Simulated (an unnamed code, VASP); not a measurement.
# PtSe2 in two plane-wave programs

Aim: how closely do two programs agree when they are given the same cell, functional and k mesh? The cell is generated by rule, not measured, and may not be a known phase. The cell is taken from a series of runs on this material, whose earlier steps may have relaxed, scaled, displaced or heated it; both programs get it as it stands.

Program: the unnamed code. Level of theory: plane waves, with VASP 6.6.1 beside it; LDA. Results are calculated unless marked as measured.

The structure was built from a prototype and need not be the compound's stable phase.

## (1) The starting structure

It takes space group Pm (No. 6, monoclinic). Conventional cell: a = 5.634 Å, b = 3.963 Å, c = 11.268 Å, α = 90.00°, β = 90.00°, γ = 90.00°. Nearest to Pt lie 6 Se at 2.42 to 2.52 Å. Nearest to Pt lie 6 Se at 2.44 to 2.51 Å. Pt has 6 Se at 2.44 to 2.50 Å nearest. Se has 3 Pt at 2.42 to 2.50 Å nearest. Nearest to Se lie 3 Pt at 2.50 to 2.52 Å. Farther neighbours and most contacts between anions are not listed.

Coordinates:

```xyz
12
Lattice="0.0000 0.0000 3.9630 5.6340 0.0000 0.0000 0.0000 11.2681 0.0000" Properties=species:S:1:pos:R:3 pbc="T T T"
Pt    0.0408    0.0365    0.0000
Pt    5.5933    5.5975    0.0000
Pt    2.8440    2.7928    1.9815
Pt    2.7901    8.4752    1.9815
Se    1.6780    1.8219    0.0000
Se    1.8137    7.3038    0.0000
Se    3.8369    3.9345    0.0000
Se    3.9395    9.4759    0.0000
Se    4.4673    0.9688    1.9815
Se    4.6584    6.8076    1.9815
Se    1.1558    4.6455    1.9815
Se    0.9866   10.1142    1.9815
```

## (2) VASP: single point, LDA, pair 1

A single point takes one fixed geometry, so differences don't come from the geometry; what else differs is listed under the comparison.

Lines of VASP's logs that name or quote its potential files are left out.

Input file INCAR:

```
SYSTEM = PtSe2
PREC = Accurate
ENCUT = 500
EDIFF = 1E-06
NELM = 120
ISMEAR = 1
SIGMA = 0.2
LREAL = .FALSE.
ALGO = Normal
GGA = PW92
NBANDS = 56
LASPH = .TRUE.
LORBIT = 11
LWAVE = .FALSE.
LCHARG = .FALSE.
ISIF = 2
GGA_COMPAT = .FALSE.
KPAR = 2
```

Input file POSCAR:

```
PtSe2
1.0
    0.0000000000      0.0000000000      3.9630057640
    5.6340289577      0.0000000000      0.0000000000
    0.0000000000     11.2680579154      0.0000000000
Pt Se
4 8
Direct
    0.0000000000      0.0072340301      0.0032427606
    0.0000000000      0.9927659699      0.4967572394
    0.5000000000      0.5047843183      0.2478553588
    0.5000000000      0.4952156817      0.7521446412
    0.0000000000      0.2978307833      0.1616854807
    0.0000000000      0.3219120647      0.6481859433
    0.0000000000      0.6810275930      0.3491735298
    0.0000000000      0.6992295591      0.8409550462
    0.5000000000      0.7929159553      0.0859815432
    0.5000000000      0.8268268926      0.6041470328
    0.5000000000      0.2051398645      0.4122721105
    0.5000000000      0.1751172876      0.8975993134
```

Input file KPOINTS:

```
Automatic mesh
0
Gamma
10 6 4
0 0 0
```

PAW data sets: Pt and Se (LDA family, release 64).

Command:

```bash
mpirun -np 2 vasp_std
```

Numbers of over 12 decimals in the logs are rounded to 6 here.

The log of the run:

```text
[banner, memory and clock lines left out]
running    2 mpi-ranks, on    1 nodes
 distrk:  each k-point on    1 cores,    2 groups
 distr:  one band on    1 cores,    1 groups

 POSCAR found type information on POSCAR PtSe
 POSCAR found :  2 types and      12 ions
|                                                                             |
|               ----> ADVICE to this user running VASP <----                  |
|                                                                             |
|     You enforced a specific xc type in the INCAR file but a different       |
|     [... a line on the potential file left out ...]
|     I HOPE YOU KNOW WHAT YOU ARE DOING!                                     |
|                                                                             |

 LDA part: xc-table for (Slater(with rela. corr.)+PW92), standard interpolation
 POSCAR, INCAR and KPOINTS ok, starting setup
 FFT: planning ... GRIDC
 FFT: planning ... GRID_SOFT
 FFT: planning ... GRID
 WAVECAR not read
 entering main loop
       N       E                     dE             d eps       ncg     rms          rms(c)
DAV:   1     0.507151698945E+03    0.50715E+03   -0.38963E+04  9416   0.136E+03
DAV:   2    -0.300296319750E+02   -0.53718E+03   -0.51779E+03 11080   0.262E+02
DAV:   3    -0.675516166870E+02   -0.37522E+02   -0.36277E+02 11192   0.663E+01
DAV:   4    -0.683195449305E+02   -0.76793E+00   -0.76387E+00 10912   0.102E+01
DAV:   5    -0.683354042779E+02   -0.15859E-01   -0.15850E-01 11200   0.135E+00    0.276E+01
DAV:   6    -0.658967471698E+02    0.24387E+01   -0.27035E+01 10512   0.282E+01    0.206E+01
DAV:   7    -0.646549378382E+02    0.12418E+01   -0.84631E+00 10328   0.160E+01    0.906E+00
DAV:   8    -0.650246435401E+02   -0.36971E+00   -0.67488E+00 11088   0.104E+01    0.636E+00
DAV:   9    -0.644200504751E+02    0.60459E+00   -0.24798E+00 10912   0.776E+00    0.143E+00
DAV:  10    -0.643988849201E+02    0.21166E-01   -0.17050E-01 10696   0.194E+00    0.673E-01
DAV:  11    -0.643969406499E+02    0.19443E-02   -0.19914E-02 10496   0.756E-01    0.319E-01
DAV:  12    -0.643965665774E+02    0.37407E-03   -0.24312E-03 10640   0.238E-01    0.190E-01
DAV:  13    -0.643964718451E+02    0.94732E-04   -0.12612E-03 10856   0.149E-01    0.115E-01
DAV:  14    -0.643964002022E+02    0.71643E-04   -0.70763E-04 10720   0.124E-01    0.342E-02
DAV:  15    -0.643963983401E+02    0.18621E-05   -0.84475E-05 10304   0.415E-02    0.189E-02
DAV:  16    -0.643963960707E+02    0.22694E-05   -0.55865E-06  9152   0.101E-02    0.122E-02
DAV:  17    -0.643963949708E+02    0.10998E-05   -0.53778E-06 10240   0.809E-03    0.273E-03
DAV:  18    -0.643963949587E+02    0.12089E-07   -0.43771E-07  5288   0.290E-03
   1 F= -.64396395E+02 E0= -.64393412E+02  d E =-.894853E-02
```

Parts of OUTCAR (step 2):

```text
ion  position               nearest neighbor table
   1  0.000  0.007  0.003-   5 2.42  12 2.50  12 2.50   9 2.50   9 2.50   8 2.52
   2  0.000  0.993  0.497-   7 2.42  11 2.50  11 2.50  10 2.50  10 2.50   6 2.52
   3  0.500  0.505  0.248-   9 2.44   7 2.49   7 2.49   5 2.50   5 2.50  11 2.51
   4  0.500  0.495  0.752-  12 2.44   8 2.50   8 2.50   6 2.50   6 2.50  10 2.50
   5  0.000  0.298  0.162-   1 2.42   3 2.50   3 2.50
   6  0.000  0.322  0.648-   4 2.50   4 2.50   2 2.52
   7  0.000  0.681  0.349-   2 2.42   3 2.49   3 2.49
   8  0.000  0.699  0.841-   4 2.50   4 2.50   1 2.52
   9  0.500  0.793  0.086-   3 2.44   1 2.50   1 2.50
  10  0.500  0.827  0.604-   2 2.50   2 2.50   4 2.50
  11  0.500  0.205  0.412-   2 2.50   2 2.50   3 2.51
  12  0.500  0.175  0.898-   4 2.44   1 2.50   1 2.50

  LATTYP: Found a simple orthorhombic cell.
 ALAT       =     3.9630057640
 B/A-ratio  =     1.4216555042
 C/A-ratio  =     2.8433110085

 Subroutine GETGRP returns: Found  2 space group operations
 (whereof  2 operations were pure point group operations)

The static configuration has the point symmetry C_1h.

 Found     84 irreducible k-points:

   k-points           NKPTS =     84   k-points in BZ     NKDIM =     84   number of bands    NBANDS=     56

   dimension x,y,z NGX =    30 NGY =   42 NGZ =   84
   dimension x,y,z NGXF=    60 NGYF=   84 NGZF=  168

   ENCUT  =  500.0 eV  36.75 Ry    6.06 a.u.   7.23 10.27 20.54*2*pi/ulx,y,z

   NELECT =      88.0000    total number of electrons

 k-points in reciprocal lattice and weights: Automatic mesh
   0.00000000  0.00000000  0.00000000       0.004
   0.10000000  0.00000000  0.00000000       0.008
   0.20000000  0.00000000  0.00000000       0.008
   0.30000000  0.00000000  0.00000000       0.008
   0.40000000  0.00000000  0.00000000       0.008
   0.50000000  0.00000000  0.00000000       0.004
   0.00000000  0.16666667  0.00000000       0.008
   0.10000000  0.16666667  0.00000000       0.017
   0.20000000  0.16666667  0.00000000       0.017
[...]
0.40000000  0.50000000  0.50000000       0.008
   0.50000000  0.50000000  0.50000000       0.004

 average (electrostatic) potential at core
       1 -69.2517       2 -69.2454       3 -69.2628       4 -69.2518       5 -59.3634
       6 -59.3045       7 -59.3895       8 -59.2809       9 -59.3456      10 -59.3198
      11 -59.2888      12 -59.3816

 E-fermi :   5.5172

 k-point     1 :       0.0000    0.0000    0.0000
  band No.  band energies     occupation
    ...
     38       4.4008      2.00000
     39       4.6273      2.00000
     40       4.7329      2.00000
     41       4.7990      2.00000
     42       4.9334      2.00029
     43       5.7766     -0.06945
     44       5.8358     -0.04675
     45       6.0205     -0.00215
     46       7.5496     -0.00000
     47       7.6230     -0.00000
    ...

 k-point     2 :       0.1000    0.0000    0.0000
  band No.  band energies     occupation
    ...
     38       4.4218      2.00000
     39       4.5830      2.00000
     40       4.7714      2.00000
     41       4.8162      2.00001
     42       4.9405      2.00035
     43       5.6991     -0.02612
     44       5.7613     -0.07091
     45       5.8114     -0.05783
     46       7.1405     -0.00000
     47       7.1672     -0.00000
    ...

 k-point     3 :       0.2000    0.0000    0.0000
  band No.  band energies     occupation
    ...
     41       5.0062      2.00181
     42       5.1965      2.04583
     43       5.3041      2.06132
     44       5.4294      1.66965
     45       5.5481      0.74164
     46       6.3872     -0.00000
     47       6.4290     -0.00000
     48       7.0109     -0.00000
     49       7.0343     -0.00000
     50       7.1284     -0.00000
    ...

  Total        0.2173349      0.4010389     -0.9240167      0.3538530      0.0000000      0.0000000
  in kB        1.3840352      2.5539021     -5.8843373      2.2534123      0.0000000      0.0000000
  external PRESSURE =      -0.6488000 kB  Pullay stress =       0.0000000 kB

  energy-cutoff  :      500.00
  volume of cell :      251.59
      direct lattice vectors                 reciprocal lattice vectors
     0.000000000  0.000000000  3.963005764     0.000000000  0.000000000  0.252333723
     5.634028958  0.000000000  0.000000000     0.177492875  0.000000000  0.000000000
     0.000000000 11.268057915  0.000000000     0.000000000  0.088746438  0.000000000

 POSITION                                       TOTAL-FORCE (eV/Angst)
 -----------------------------------------------------------------------------------
      0.04076      0.03654      0.00000         0.299976      0.236819      0.000000
      5.59327      5.59749      0.00000        -0.197649     -0.126493      0.000000
      2.84397      2.79285      1.98150         0.249175     -0.209874      0.000000
      2.79006      8.47521      1.98150        -0.154112      0.105375      0.000000
      1.67799      1.82188      0.00000        -0.220745      0.307520      0.000000
      1.81366      7.30380      0.00000         0.205902     -0.231847      0.000000
      3.83693      3.93451      0.00000        -0.225994      0.127976      0.000000
      3.93948      9.47593      0.00000         0.142425     -0.104592      0.000000
      4.46731      0.96885      1.98150        -0.250455     -0.369020      0.000000
      4.65837      6.80756      1.98150         0.314117      0.244034      0.000000
      1.15576      4.64551      1.98150         0.185596      0.231740      0.000000
      0.98662     10.11420      1.98150        -0.348236     -0.211637      0.000000
 -----------------------------------------------------------------------------------
    total drift:                                0.000023      0.000075      0.000000

  FREE ENERGIE OF THE ION-ELECTRON SYSTEM (eV)
  ---------------------------------------------------
  free  energy   TOTEN  =       -64.3963949587 eV

  energy  without entropy=      -64.3874464280  energy(sigma->0) =      -64.39341212

 total charge
# of ion       s       p       d       tot
------------------------------------------
    1        0.666   0.662   8.104   9.431
    2        0.666   0.662   8.096   9.424
    3        0.666   0.663   8.107   9.436
    4        0.667   0.664   8.095   9.426
    5        1.485   2.237   0.075   3.796
    6        1.494   2.213   0.068   3.774
    7        1.484   2.236   0.076   3.796
    8        1.493   2.218   0.068   3.778
    9        1.487   2.230   0.073   3.790
   10        1.494   2.212   0.069   3.775
   11        1.493   2.218   0.068   3.779
   12        1.487   2.228   0.074   3.789
--------------------------------------------------
tot         14.581  20.442  32.972  67.996

[... 3 further parts left out ...]
```

The run ends at a pressure of -0.06 GPa, with forces up to 0.45 eV/Å.

## (3) the unnamed code: single point, LDA, pair 1

The unnamed code runs on its default PAW (the set named soft_2) files.

The same cell, functional (in two slightly different forms), mesh and smearing now go to the unnamed code, which takes its cutoff from its data sets.

Input file input.yaml:

```yaml
crystal:
  lattice:
    - [0.0, 0.0, 3.963005764]
    - [5.6340289577, 0.0, 0.0]
    - [0.0, 11.2680579154, 0.0]
  atoms:
    - { symbol: Pt, position: [0.0, 0.0072340301, 0.0032427606] }
    - { symbol: Pt, position: [0.0, -0.0072340301, 0.4967572394] }
    - { symbol: Pt, position: [0.5, 0.5047843183, 0.2478553588] }
    - { symbol: Pt, position: [0.5, 0.4952156817, 0.7521446412] }
    - { symbol: Se, position: [0.0, 0.2978307833, 0.1616854807] }
    - { symbol: Se, position: [0.0, 0.3219120647, 0.6481859433] }
    - { symbol: Se, position: [0.0, 0.681027593, 0.3491735298] }
    - { symbol: Se, position: [0.0, 0.6992295591, 0.8409550462] }
    - { symbol: Se, position: [0.5, 0.7929159553, 0.0859815432] }
    - { symbol: Se, position: [0.5, 0.8268268926, 0.6041470328] }
    - { symbol: Se, position: [0.5, 0.2051398645, 0.4122721105] }
    - { symbol: Se, position: [0.5, 0.1751172876, 0.8975993134] }
kpoints:
  mp_grid: { grid: [10, 6, 4] }
hamiltonian:
  xc: lda
scf:
  occupations: { method: methfessel_paxton, width: 0.2 }
output:
  forces: true
  stress: true
  eigenvalues: true
```

Command:

```bash
dft run input.yaml --threads 8 --pin off --max-ram 14336MiB --backend cpu --events-out ev --progress --plain --runs-dir out
```

The log of the run:

```text
Engine: dft, aarch64-unknown-linux-gnu
Pseudopotentials: kind: paw
Pseudopotential: Pt, paw, valence charge 18, recommended cutoff 420 eV (normal), Pt.paw
Pseudopotential: Se, paw, valence charge 16, recommended cutoff 420 eV (normal), Se.paw
Functional definition: SPW92
  exchange = slater_x
  correlation = pw_c
Crystal: 12 atoms, lattice volume = 251.590 Å³
Basis set: ecut = 420 eV, 4919 PW (Γ)
Bands: 120, of which v1, the nominal top of the filled ones, is band 100 counted from 1 (99 counted from 0)
Symmetry: 2 space group operations
Space group: Pm (ITA 6), of the structure as read, at distance tolerance 6.3e-5 Å
k-points: 84 of 240 (time reversal used)
Non-local potential: Pt, projectors of the file, l = 0: 3, l = 1: 2, l = 2: 2, l = 3: 1
Non-local potential: Se, projectors of the file, l = 0: 2, l = 1: 2, l = 2: 3, l = 3: 1
PAW form: soft (Blöchl's): semilocal exchange-correlation on the pseudo side does not see the compensation charge
PAW frozen core: Pt, regenerated for the run's functional, and the local potential with it (the file was generated under x = pbe(κ = 0.804, μ = 0.219515), c = pbe(β = 0.066725))
PAW frozen core: Se, regenerated for the run's functional, and the local potential with it (the file was generated under x = pbe(κ = 0.804, μ = 0.219515), c = pbe(β = 0.066725))
PAW one-centre angular grid: Pt, 590 points (default); XC on 64 Gauss nodes
PAW one-centre angular grid: Se, 590 points (default); XC on 64 Gauss nodes
Initial density: superposition of atomic densities (neutral atoms: chi_scale 0, normalization atom), corrected by the library's trained network
Initial wavefunctions: pseudopotential atomic-orbital guess
Functional: x = slater, c = lda
SCF iter   1: F=—  HF=-92047.157872 eV  |F-HF|=—  |Δ(HF+E_count)|=         —  Δρ=7.17e-3  dr2=8.87e-2  ethr=1.77e-3  ⟨swp⟩=5.2  Hψ=33936  notcnv=0  defer=28
preconditioner: auto → LDOS  [metal: Δε(μ)=0.005 eV  Ē_g=10.019 eV  σ=0.200 eV  W_gap=0.02  n_scr=78 (ndim 8)  ℏωp=22.0 eV  f_vac=0.048  D(μ)=11.78/eV (n_scr^D=100)  β→1.0]
SCF iter   2: F=—  HF=-92047.145275 eV  |F-HF|=—  |Δ(HF+E_count)|=   1.26e-2  S|Δr|=    0.00e0  Δρ=2.71e-3  dr2=2.32e-2  ethr=4.43e-5  ⟨swp⟩=2.0  Hψ=18687  notcnv=0  defer=33
SCF iter   3: F=—  HF=-92047.139077 eV  |F-HF|=—  |Δ(HF+E_count)|=   6.20e-3  S|Δr|=    0.00e0  Δρ=1.02e-3  dr2=4.50e-3  ethr=1.16e-5  ⟨swp⟩=2.0  Hψ=16203  notcnv=0  defer=33
SCF iter   4: F=—  HF=-92047.137985 eV  |F-HF|=—  |Δ(HF+E_count)|=   1.09e-3  S|Δr|=    0.00e0  Δρ=4.17e-4  dr2=6.11e-4  ethr=2.25e-6  ⟨swp⟩=2.0  Hψ=12800  notcnv=0  defer=33
SCF iter   5: F=—  HF=-92047.137866 eV  |F-HF|=—  |Δ(HF+E_count)|=   1.19e-4  S|Δr|=    0.00e0  Δρ=1.51e-4  dr2=1.04e-4  ethr=3.06e-7  ⟨swp⟩=2.0  Hψ=12819  notcnv=0  defer=33
SCF iter   6: F=—  HF=-92047.137849 eV  |F-HF|=—  |Δ(HF+E_count)|=   1.69e-5  S|Δr|=    0.00e0  Δρ=4.56e-5  dr2=1.05e-5  ethr=5.21e-8  ⟨swp⟩=2.0  Hψ=12374  notcnv=0  defer=33
SCF iter   7: F=—  HF=-92047.137725 eV  |F-HF|=—  |Δ(HF+E_count)|=   1.24e-4  S|Δr|=    0.00e0  Δρ=1.51e-5  dr2=1.38e-6  ethr=5.23e-9  ⟨swp⟩=2.0  Hψ=13422  notcnv=0  defer=33
SCF iter   8: F=—  HF=-92047.137725 eV  |F-HF|=—  |Δ(HF+E_count)|=   1.75e-7  S|Δr|=    0.00e0  Δρ=5.24e-6  dr2=1.16e-7  ethr=6.91e-10  ⟨swp⟩=2.0  Hψ=9537  notcnv=0  defer=33
SCF iter   9: F=-92047.137725 eV  HF=-92047.137725 eV  |F-HF|=9.66e-9  |Δ(HF+E_count)|=   1.63e-8  S|Δr|=    0.00e0  Δρ=1.49e-6  dr2=1.13e-8  ethr=5.00e-11  ⟨swp⟩=8.1  Hψ=38766  notcnv=0
SCF 1 converged in 9 iterations: F = -92047.137725 eV  dr2 = 1.13e-8
  greatest PAW one-centre occupation: 1.000 electrons in one spin orbital (limit 2), on the Se atom at site 6 (counted from 0), in its partial waves of l = 2
SCF converged after 9 iterations
Stability not checked: this state was not tested for a lower state beside it, because cold or Methfessel-Paxton smearing, or corrected tetrahedra, fill the levels in a way that the test cannot read (fill_not_monotonic; see scf.lower_state_search)
Free energy (F): -92047.137725 eV
Harris-Foulkes:  -92047.137725 eV  (|F-HF|=9.66e-9)
Internal energy: -92047.128394 eV  (E = F + TS)
E sigma→0 (E₀):  -92047.135392 eV
Entropy (-TS):   -0.009331 eV (-0.778 meV/atom)
Fermi energy:    11.775000 eV
--- Per-component energies (eV) ---
  E_band       = -4052.910160
  E_kinetic    = 3507.630781
  E_local      = -27614.174941  (includes V_loc(G=0)·N_el)
  E_nonlocal   = -3875.741915
  E_hartree    = 12707.641361
  E_xc         = -1870.606402
  E_vxc        = -1999.347170  (∫ρ·V_xc dr)
  E_paw        = -51334.164770  (= ΣΔE_a)
  E_vpaw       = 513.443110  (= ΣTr[D̂ρ^β])
  E_aug_tail   = -0.004218  (compensation charges beyond the density's cutoff)
  E_ewald      = -23587.302666
  E_core_change = 19.594376  (= ΣΔE_core)
  E_smearing   = -0.009331  (= −TS)
  E_closure    = -0.000000  (closes the sum)
  Σ components = -92047.137725   (vs F -92047.137725, Δ=0.00e0)
--- Forces (eV/Å), atoms counted from 1 ---
  atom   1  Pt     0.30775721     0.24476119     0.00000000
  atom   2  Pt    -0.20393481    -0.13230721     0.00000000
  atom   3  Pt     0.25446190    -0.21528815     0.00000000
  atom   4  Pt    -0.15788852     0.10861308     0.00000000
  atom   5  Se    -0.22098680     0.31063645     0.00000000
  atom   6  Se     0.21280672    -0.22722686     0.00000000
  atom   7  Se    -0.22965063     0.12873211     0.00000000
  atom   8  Se     0.13787878    -0.11208789     0.00000000
  atom   9  Se    -0.24989245    -0.37362670     0.00000000
  atom  10  Se     0.32109714     0.24076157     0.00000000
  atom  11  Se     0.18207490     0.23896661     0.00000000
  atom  12  Se    -0.35373144    -0.21193501     0.00000000
  max |Σ_I F_I| component: 8.00e-6 eV/Å
--- Stress (GPa, compression-positive) ---
       -0.094637       0.224641       0.000000
        0.224642       0.020015       0.000000
        0.000000       0.000000      -0.909035
  P = ⅓ Tr σ = -0.3279 GPa (-3.279 kbar)
--- Band table (eV; the first three rows and the last of 84) ---
  k-point 0: bands = [... 96 lower, 11.0549, 11.1903, 12.0327, 12.0921, 12.2723, 13.8125, 13.8802, 13.9159, ... 16 higher]
  k-point 1: bands = [... 96 lower, 11.0674, 11.4052, 11.6721, 12.1419, 12.2903, 13.4066, 13.8091, 13.9964, ... 16 higher]
  k-point 2: bands = [... 96 lower, 11.0546, 11.1258, 11.7207, 11.8895, 12.6511, 12.9500, 13.8707, 13.9913, ... 16 higher]
  k-point 83: bands = [... 96 lower, 11.0963, 11.1510, 11.2803, 11.3104, 11.7555, 11.8001, 11.8282, 11.8857, ... 16 higher]
```

Elapsed: 60 s, on 8 threads of Arm Neoverse N1, shared host; peak memory 2.4 GiB.

The run ends at a pressure of -0.33 GPa, with forces up to 0.45 eV/Å.

## (4) Differences

Known differences besides the potentials themselves: the data sets hold 200 valence electrons in the unnamed code (on its default PAW (the set named soft_2) files) and 88 in VASP; the cutoff is 420 eV in the unnamed code and 500 eV in VASP; VASP's log shows a relativistic correction to its local exchange, the unnamed code's none. Total energies have different zeros and are not compared.

Compared:

```csv
quantity,unnamed code,VASP,difference
pressure (GPa),-0.33,-0.06,-0.26
```

Forces on 9 of the 12 atoms, those with the largest forces and the largest differences (eV/Å; atoms numbered as in POSCAR):

```csv
atom,"unnamed code x, y, z","VASP x, y, z"
Pt1,"0.308, 0.245, 0.000","0.300, 0.237, 0.000"
Pt2,"-0.204, -0.132, 0.000","-0.198, -0.126, 0.000"
Pt3,"0.254, -0.215, 0.000","0.249, -0.210, 0.000"
Se5,"-0.221, 0.311, 0.000","-0.221, 0.308, 0.000"
Se6,"0.213, -0.227, 0.000","0.206, -0.232, 0.000"
Se8,"0.138, -0.112, 0.000","0.142, -0.105, 0.000"
Se9,"-0.250, -0.374, 0.000","-0.250, -0.369, 0.000"
Se10,"0.321, 0.241, 0.000","0.314, 0.244, 0.000"
Se12,"-0.354, -0.212, 0.000","-0.348, -0.212, 0.000"
```

The forces differ by 4.2 meV/Å r.m.s., which is 2.2 % of the r.m.s. force of 0.189 eV/Å (both taken over all components).

(Part 1 of 2 ends here.)

[Lines on the potential files, build, host, timing and source positions are cut from VASP's logs without a mark.]

[Logs are printed without paths, hosts, clocks, repeated set-up lines and the standing remarks that a program may print on its own settings, such as how far it seeks lower states.]

[Hosts, paths, dates, database ids (printed as entryN), source tags and the programs' standing remarks are cut or masked in the printed files.]

[VASP runs that did not converge can be left out without a line of their own.]
